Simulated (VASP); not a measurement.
All values below come from PBE GGA, VASP's PBE PAW potentials (set 64) (plane waves; VASP).

VASP ran on this input.

**POSCAR**
```
Ga31ZnAs32
11.522210
  1.0000000366   0.0000000000   0.0000000000
  0.0000000000   1.0000000366   0.0000000000
  0.0000000000   0.0000000000   1.0000000366
Ga As Zn
31 32 1
Cart
  0.5000302653   0.0001838161   0.0002289489
  0.7495991431   0.2502664979   0.9999739750
  0.7495730483   0.9996621221   0.2505228451
  0.9999875337   0.9999825670   0.0000204183
  0.2505641460   0.2504834146   0.0005813577
  0.4999630125   0.4999332705   0.0002329964
  0.7495783913   0.7496332203   0.0003628056
  0.2505498398   0.0006051056   0.2505813170
  0.5024992370   0.2515501669   0.2515459618
  0.7487579564   0.4977212181   0.2514704445
  0.4999773450   0.0000836410   0.5000349248
  0.7487625591   0.2513855094   0.4976756620
  0.7495684832   0.0003509744   0.7495690455
  0.9999256923   0.5000218957   0.0003197384
  0.2502873299   0.7497266676   0.9999488980
  0.0004460058   0.2505345821   0.2505197654
  0.2514410409   0.5026170785   0.2514785108
  0.4975913999   0.7487530763   0.2514164236
  0.9998606922   0.0000082994   0.5001392885
  0.2512740969   0.2513410280   0.5025864876
  0.7486160325   0.7486232862   0.5025864056
  0.2504001737   0.9997050785   0.7496219211
  0.4975386537   0.2512636698   0.7489392894
  0.7488789349   0.5023409775   0.7490919691
  0.9996843623   0.7496661010   0.2505061860
  0.0000579259   0.4999754329   0.5000070949
  0.2513273052   0.7488376498   0.4975454413
  0.9998022770   0.2503262703   0.7496422317
  0.2509148170   0.4977568286   0.7491632662
  0.5024842574   0.7488089054   0.7490158698
  0.0002180749   0.7497587497   0.7495632721
  0.6248593888   0.1248948032   0.1251123613
  0.8751312256   0.3750881332   0.1250292284
  0.8751725518   0.1249073662   0.3751290449
  0.1250731483   0.1250972725   0.1251127006
  0.3751929835   0.3751880828   0.1259384202
  0.6248319099   0.6248837174   0.1257961403
  0.8749253406   0.8749742101   0.1250899357
  0.3752319322   0.1258836646   0.3752458578
  0.6239622682   0.3763466840   0.3763412699
  0.8743565950   0.6249497115   0.3752561246
  0.6248383610   0.1257599632   0.6248554824
  0.8744256349   0.3751276928   0.6249591301
  0.8749584883   0.1250283661   0.8749806203
  0.1248276676   0.6249050629   0.1250062336
  0.3751007820   0.8752933534   0.1250101584
  0.1258255475   0.3752122335   0.3751699581
  0.3760411315   0.6241991800   0.3761169542
  0.6248608597   0.8743132135   0.3752433324
  0.1248383818   0.1247817590   0.6249358737
  0.3756668379   0.3760796453   0.6245406942
  0.6241128165   0.6239873076   0.6245279168
  0.8750510263   0.8752014097   0.6249172073
  0.3750565804   0.1248260342   0.8752779047
  0.6249067204   0.3750314221   0.8745649687
  0.8752954861   0.6249815499   0.8753198071
  0.1248618838   0.8753324738   0.3751432563
  0.1256450146   0.6249772689   0.6248250134
  0.3751768553   0.8743478344   0.6249128160
  0.1247152018   0.3750181750   0.8754547121
  0.3750744584   0.6249650993   0.8745975755
  0.6249404021   0.8753580059   0.8753152902
  0.1250249114   0.8749955800   0.8749605069
  0.4997057816   0.5000647574   0.5007118401
```

File KPOINTS:
```
kpoints
0
G
 1 1 1
```

**INCAR**
```
PREC = Normal
NELECT = 267.0
LMAXMIX = 4   ! l cut-off of mixed one-centre charges
MAGMOM = 64*0.0156
ALGO = Fast   ! Davidson, then RMM-DIIS
LORBIT = 11
LREAL = Auto
EDIFF = 1E-6   ! SCF stop (eV)
SIGMA = 0.05   ! width (eV)
NELM = 100   ! most electronic steps
NUPDOWN = 1
LCHARG = .False.
GGA = PE
SYSTEM = Ga31ZnAs32
ENCUT = 400
ISPIN = 2   ! spin-polarised
NELMIN = 4
LWAVE = .True.
ISYM = 0
ISMEAR = 0
LASPH = .True.
LHYPERFINE = .True.
```

POTCAR, in this order: Ga As Zn (PBE.64 set). Program: vasp_gam. Read from the step before: WAVECAR.

The resulting files:

**OSZICAR**
```
       N       E                     dE             d eps       ncg     rms          rms(c)
DAV:   1    -0.251846756423E+03   -0.25185E+03   -0.41014E-05   848   0.270E-02    0.752E-03
RMM:   2    -0.251846754935E+03    0.14874E-05   -0.10366E-05   736   0.801E-03    0.223E-03
RMM:   3    -0.251846754658E+03    0.27698E-06   -0.30154E-06   574   0.275E-03    0.147E-03
RMM:   4    -0.251846754689E+03   -0.30328E-07   -0.94692E-07   447   0.180E-03
   1 F= -.25184675E+03 E0= -.25184369E+03  d E =-.612006E-02  mag=     1.0000
```

**OUTCAR**
```
------------------------ aborting loop because EDIFF is reached ----------------------------------------
  FORCE on cell =-STRESS in cart. coord.  units (eV):
  Direction    XX          YY          ZZ          XY          YZ          ZX
  --------------------------------------------------------------------------------------
  Total       23.5208934     23.4859865     23.5240392      0.0173195      0.0116948     -0.0149291
  in kB       24.6352509     24.5986902     24.6385457      0.0181400      0.0122489     -0.0156365
  external PRESSURE =      24.6241622 kB  Pullay stress =       0.0000000 kB
  volume of cell :     1529.70
      direct lattice vectors                 reciprocal lattice vectors
    11.522210422  0.000000000  0.000000000     0.086788903  0.000000000  0.000000000
     0.000000000 11.522210422  0.000000000     0.000000000  0.086788903  0.000000000
     0.000000000  0.000000000 11.522210422     0.000000000  0.000000000  0.086788903
 POSITION                                       TOTAL-FORCE (eV/Angst)
 -----------------------------------------------------------------------------------
      5.76145      0.00212      0.00264        -0.003141     -0.002607      0.000912
      8.63704      2.88362     11.52191        -0.000699      0.004081     -0.010922
      8.63674     11.51832      2.88658        -0.000775     -0.009049      0.009263
     11.52207     11.52201      0.00024         0.001401      0.003537      0.002695
      2.88705      2.88612      0.00670         0.001026      0.003485      0.009083
      5.76068      5.76034      0.00268         0.002482      0.004266     -0.002913
      8.63680      8.63743      0.00418        -0.007371     -0.005419      0.012862
      2.88689      0.00697      2.88725         0.000291      0.008306      0.005593
      5.78990      2.89841      2.89837         0.004136     -0.009433     -0.004770
      8.62735      5.73485      2.89750         0.002068      0.001463     -0.006249
      5.76084      0.00096      5.76151         0.001892     -0.001110      0.003633
      8.62740      2.89652      5.73432         0.005653     -0.002797     -0.001228
      8.63669      0.00404      8.63669        -0.007834      0.016154     -0.001401
     11.52135      5.76136      0.00368         0.000914     -0.002115     -0.000687
      2.88386      8.63851     11.52162         0.007023     -0.001031     -0.008776
      0.00514      2.88671      2.88654         0.009868      0.000886      0.006609
      2.89716      5.79126      2.89759        -0.010105     -0.008511     -0.012048
      5.73335      8.62729      2.89687         0.003277      0.012044     -0.013889
     11.52060      0.00010      5.76271         0.002913      0.002220     -0.006595
      2.89523      2.89600      5.79091        -0.003967     -0.001283      0.008027
      8.62571      8.62579      5.79091         0.004452      0.005969      0.003447
      2.88516     11.51881      8.63730         0.007565     -0.011655     -0.002356
      5.73274      2.89511      8.62944         0.000785     -0.002600      0.006436
      8.62874      5.78808      8.63119         0.005523      0.002977      0.005414
     11.51857      8.63781      2.88638        -0.006973      0.001563      0.008345
      0.00067      5.76082      5.76119         0.000542      0.002047      0.004267
      2.89585      8.62826      5.73282        -0.013577      0.015144      0.006019
     11.51993      2.88431      8.63754        -0.011910      0.006283      0.000481
      2.89109      5.73526      8.63202         0.000722     -0.004566      0.001303
      5.78973      8.62793      8.63032        -0.005387      0.007688      0.009230
      0.00251      8.63888      8.63663         0.014299     -0.009046     -0.004362
      7.19976      1.43906      1.44157         0.006353     -0.001834     -0.005813
     10.08345      4.32184      1.44061        -0.000825     -0.002025     -0.003029
     10.08392      1.43921      4.32232         0.003141     -0.002931     -0.002908
      1.44112      1.44140      1.44157         0.005463      0.005573      0.006534
      4.32305      4.32300      1.45109         0.004147      0.010127     -0.005683
      7.19944      7.20004      1.44945        -0.002794     -0.005839     -0.003500
     10.08107     10.08164      1.44131        -0.005083     -0.007975      0.010132
      4.32350      1.45046      4.32366         0.004633     -0.000950      0.012403
      7.18942      4.33635      4.33628         0.005106     -0.020306     -0.013242
     10.07452      7.20080      4.32378        -0.002752     -0.010597      0.007642
      7.19952      1.44903      7.19972        -0.008823      0.002455     -0.001481
     10.07532      4.32230      7.20091        -0.004994      0.010953     -0.005470
     10.08146      1.44060     10.08171        -0.010137      0.011195     -0.004714
      1.43829      7.20029      1.44035        -0.001566      0.007351     -0.002090
      4.32199     10.08531      1.44039        -0.004368     -0.000994     -0.005728
      1.44979      4.32327      4.32279        -0.002075      0.007072      0.012662
      4.33282      7.19215      4.33370        -0.006591     -0.000524     -0.005899
      7.19978     10.07402      4.32363        -0.007656     -0.002799      0.009806
      1.43841      1.43776      7.20064        -0.002629     -0.000265      0.003835
      4.32851      4.33327      7.19609        -0.006965     -0.021825     -0.000502
      7.19116      7.18971      7.19594         0.009217      0.016463     -0.005305
     10.08252     10.08425      7.20043         0.002862     -0.000232      0.005862
      4.32148      1.43827     10.08514        -0.001603     -0.001290      0.004713
      7.20031      4.32119     10.07692        -0.010091      0.013173     -0.006735
     10.08534      7.20117     10.08562        -0.002090      0.001884      0.000803
      1.43868     10.08576      4.32248        -0.005777     -0.000032     -0.003626
      1.44771      7.20112      7.19937         0.002149     -0.009655      0.000349
      4.32287     10.07442      7.20038         0.010529     -0.004584     -0.003917
      1.43699      4.32104     10.08717         0.000704      0.002890      0.000300
      4.32169      7.20098     10.07730         0.009970     -0.011253     -0.007906
      7.20069     10.08606     10.08557         0.000486     -0.003152      0.002734
      1.44056     10.08188     10.08148         0.009906     -0.010789     -0.004014
      5.75771      5.76185      5.76931         0.007062      0.003823     -0.013634
 -----------------------------------------------------------------------------------
    total drift:                               -0.006114     -0.006059     -0.020305
  FREE ENERGIE OF THE ION-ELECTRON SYSTEM (eV)
  ---------------------------------------------------
  free  energy   TOTEN  =      -251.8467546888 eV

  energy  without entropy=     -251.8406346329  energy(sigma->0) =     -251.84369466

 total charge

# of ion       s       p       d       tot
------------------------------------------
    1        1.073   1.149   0.128   2.350
    2        1.075   1.140   0.126   2.341
    3        1.075   1.140   0.126   2.341
    4        1.078   1.140   0.126   2.344
    5        1.075   1.140   0.126   2.341
    6        1.077   1.139   0.126   2.342
    7        1.075   1.140   0.126   2.341
    8        1.075   1.140   0.126   2.341
    9        1.075   1.143   0.127   2.345
   10        1.075   1.143   0.127   2.345
   11        1.078   1.140   0.126   2.343
   12        1.075   1.143   0.127   2.345
   13        1.075   1.140   0.126   2.341
   14        1.073   1.150   0.128   2.351
   15        1.075   1.140   0.126   2.341
   16        1.075   1.140   0.126   2.341
   17        1.075   1.143   0.127   2.346
   18        1.075   1.143   0.127   2.346
   19        1.073   1.150   0.128   2.350
   20        1.075   1.143   0.127   2.345
...
```
(Selected blocks of OUTCAR.)

The cell is charged, with a uniform compensating background. Its energy is uncorrected for this, and its pressure depends on the arbitrary zero of the potential, so it doesn't show that the lattice is compressed.  The supercell is sampled at Γ alone, which is coarse: total energies, pressure and levels can be off, energies of defects by several tenths of an eV.

The cell is a supercell with a defect, built from GaAs (zinc blende): Zn_Ga, charge -2. Zn on a Ga site is a single acceptor, already full at charge -1. The further electron here sits in the host's conduction band, spread over the whole cell, so this isn't a localised charge state of the defect.
